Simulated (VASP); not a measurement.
Input:

```
CELL_PARAMETERS angstrom
      1.60046    -2.77208     0.00000
      1.60046     2.77208     0.00000
      0.00000     0.00000     5.05871
ATOMIC_POSITIONS crystal
  Hf 0.33333 0.66667 0.25000
  Hf 0.66667 0.33333 0.75000
```

Computed with PBE GGA, VASP's PBE PAW potentials (set 64) (plane waves; VASP 6.6.1). Numerical set-up: 480 eV cut-off, 12×12×8 Γ-centred mesh, first-order Methfessel-Paxton smearing of 0.10 eV, potentials Hf_pv.

Each row applies one change to this cell, which was relaxed at other settings and keeps the small stress of the first row; at a fixed cut-off the stress holds a Pulay part, so it need not integrate to ΔE exactly. Stress is in GPa, positive when the cell is compressed.

```csv
change,ΔE (meV/atom),σxx,σyy,σzz,"largest shear component, with its sign (GPa)",largest force (eV/Å)
none,0.0,-0.03,-0.03,0.10,0.00,0.000
biaxial strain of +4.0 % in the xz plane,53.6,-9.01,-4.23,-9.00,0.00,0.084
uniaxial strain of -4.0 % along y with the ions relaxed,21.2,3.15,8.04,2.61,0.00,0.000
uniaxial strain of -3.0 % along y,12.3,2.03,6.14,2.02,0.00,0.085
isotropic strain of -4.0 %,120.2,16.07,16.07,16.83,0.00,0.000
biaxial strain of +1.0 % in the yz plane with the ions relaxed,3.3,-1.34,-2.40,-2.49,0.00,0.008
uniaxial strain of +4.0 % along z,19.3,-2.50,-2.50,-6.96,0.00,0.000
atom 1 (Hf) moved by 0.025 Å along y,0.3,0.19,-0.27,0.11,0.00,0.046
```

Failed runs are left out, and for metals the shear rows, which the mesh's noise covers.

The compound is Hf in the hcp structure.
